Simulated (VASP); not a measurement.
Consider the following.

```xyz
2
Lattice="0.0000 3.2445 3.2445 3.2445 0.0000 3.2445 3.2445 3.2445 0.0000" Properties=species:S:1:pos:R:3 pbc="T T T"
Sn     0.0000     0.0000     0.0000
Sn     1.6222     1.6222     1.6222
```

The numbers are results of vdW-DF2, VASP's PBE PAW potentials (set 64) (plane waves; VASP 6.6.1), not measurements. Numerical set-up: 520 eV cut-off, 6×6×6 Γ-centred mesh, Gaussian smearing of 0.050 eV, potentials Sn_d.

Energy and stress use the plane-wave basis of the starting cell.

Problem. The ions, cell shape and volume are relaxed. Predict the relaxed structure.

Solution. 
```xyz
2
Lattice="0.0000 3.4446 3.4446 3.4446 0.0000 3.4446 3.4446 3.4446 0.0000" Properties=species:S:1:pos:R:3 pbc="T T T"
Sn     0.0000     0.0000     0.0000
Sn     1.7223     1.7223     1.7223
```
Space group Fd-3m (227), at a tolerance of 0.03 Å.

Problem. How do energy and volume change from the first to the last step?

Solution. The energy (σ→0) changes by -120.5 meV/atom and the volume by +19.7 %, in 5 ionic steps.

```tsv
step	E(σ→0) (eV)	max force (eV/Å)	pressure (GPa)	volume (Å³)
1	-0.5107	0.000	7.14	68.31
2	-0.7458	0.000	-0.76	84.48
3	-0.7515	0.000	0.17	81.38
4	-0.7517	0.000	-0.06	81.93
5	-0.7517	0.000	0.01	81.74
```

The compound is Sn in the diamond structure, grey tin, stable below 13 °C. This run relaxes it. Symmetry was kept, so distortions that lower it aren't found.
